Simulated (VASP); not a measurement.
Computed with r2SCAN meta-GGA, VASP's PBE PAW potentials (set 64) (plane waves; VASP 6.6.1).

Input for VASP

KPOINTS:
```
Regular mesh
0
G
9 9 9
```

INCAR:
```
ALGO = Normal
EDIFF = 1E-6
EDIFFG = -0.01
ENCUT = 520
IBRION = 2
ISIF = 3
ISMEAR = 0
LASPH = .TRUE.
LCHARG = .FALSE.
LMAXMIX = 4
LMIXTAU = .TRUE.
LREAL = .FALSE.
LWAVE = .FALSE.
METAGGA = R2SCAN
NELM = 100
NSW = 60
PREC = Accurate
SIGMA = 0.05
SYSTEM = GaN
```

File POSCAR:
```
GaN
1
    0.0000000000     2.2535000000     2.2535000000
    2.2535000000     0.0000000000     2.2535000000
    2.2535000000     2.2535000000     0.0000000000
Ga N
1 1
Direct
  0.0000000000   0.0000000000   0.0000000000
  0.7500000000   0.7500000000   0.7500000000
```

POTCAR, in this order: Ga_d N (PBE.64 set). Program: vasp_std.

Output

File OSZICAR:
```
       N       E                     dE             d eps       ncg     rms          rms(c)
DAV:   1     0.801108941403E+02    0.80111E+02   -0.10172E+04   966   0.250E+03
DAV:   2    -0.188976015547E+02   -0.99008E+02   -0.92973E+02  1040   0.382E+02
DAV:   3    -0.266838240395E+02   -0.77862E+01   -0.77366E+01   995   0.941E+01
DAV:   4    -0.268105188837E+02   -0.12669E+00   -0.12662E+00  1112   0.132E+01
DAV:   5    -0.268125624106E+02   -0.20435E-02   -0.20435E-02   985   0.146E+00    0.718E+00
DAV:   6    -0.215341646647E+02    0.52784E+01   -0.41408E+00  1370   0.521E+01    0.274E+00
DAV:   7    -0.219383825569E+02   -0.40422E+00   -0.75216E-01  1107   0.113E+01    0.179E+00
DAV:   8    -0.217733229109E+02    0.16506E+00   -0.35502E-01   947   0.794E+00    0.134E+00
DAV:   9    -0.218058200768E+02   -0.32497E-01   -0.19691E-01   915   0.573E+00    0.680E-01
DAV:  10    -0.218969646355E+02   -0.91145E-01   -0.61781E-02   910   0.380E+00    0.302E-01
DAV:  11    -0.219042415132E+02   -0.72769E-02   -0.18955E-03  1170   0.556E-01    0.292E-01
DAV:  12    -0.219036053871E+02    0.63613E-03   -0.10253E-04   965   0.128E-01    0.248E-01
DAV:  13    -0.218967277425E+02    0.68776E-02   -0.36536E-03   984   0.731E-01    0.181E-01
DAV:  14    -0.218967902252E+02   -0.62483E-04   -0.25486E-04   950   0.195E-01    0.146E-01
DAV:  15    -0.218967935596E+02   -0.33343E-05   -0.80812E-06  1155   0.313E-02    0.140E-01
DAV:  16    -0.218968575033E+02   -0.63944E-04   -0.72360E-05  1096   0.130E-01    0.302E-02
DAV:  17    -0.218968320608E+02    0.25443E-04   -0.16679E-05  1178   0.106E-01    0.180E-02
DAV:  18    -0.218968373121E+02   -0.52513E-05   -0.32004E-06  1020   0.264E-02    0.117E-02
DAV:  19    -0.218968309511E+02    0.63610E-05   -0.40924E-06   985   0.298E-02    0.319E-03
DAV:  20    -0.218968326533E+02   -0.17022E-05   -0.48491E-07   475   0.100E-02    0.216E-03
DAV:  21    -0.218968318586E+02    0.79471E-06   -0.41259E-07   470   0.699E-03
   1 F= -.21896832E+02 E0= -.21896832E+02  d E =-.218968E+02
```

### OUTCAR
```
------------------------ aborting loop because EDIFF is reached ----------------------------------------
  FORCE on cell =-STRESS in cart. coord.  units (eV):
  Direction    XX          YY          ZZ          XY          YZ          ZX
  --------------------------------------------------------------------------------------
  Total       -0.0105833     -0.0105833     -0.0105833      0.0000000      0.0000000      0.0000000
  in kB       -0.7408469     -0.7408469     -0.7408469      0.0000000      0.0000000      0.0000000
  external PRESSURE =      -0.7408469 kB  Pullay stress =       0.0000000 kB
  volume of cell :       22.89
      direct lattice vectors                 reciprocal lattice vectors
     0.000000000  2.253500000  2.253500000    -0.221877080  0.221877080  0.221877080
     2.253500000  0.000000000  2.253500000     0.221877080 -0.221877080  0.221877080
     2.253500000  2.253500000  0.000000000     0.221877080  0.221877080 -0.221877080
  FREE ENERGIE OF THE ION-ELECTRON SYSTEM (eV)
  ---------------------------------------------------
  free  energy   TOTEN  =       -21.8968318586 eV

  energy  without entropy=      -21.8968318586  energy(sigma->0) =      -21.89683186

 reached required accuracy - stopping structural energy minimisation
```
(Selected blocks of OUTCAR.)

The structure comes from a computed database's GaN entry (F-43m); how it stands against other phases isn't given here. The relaxation, with the cell free to change, met its stopping criterion at the first step, so the cell stayed as given.
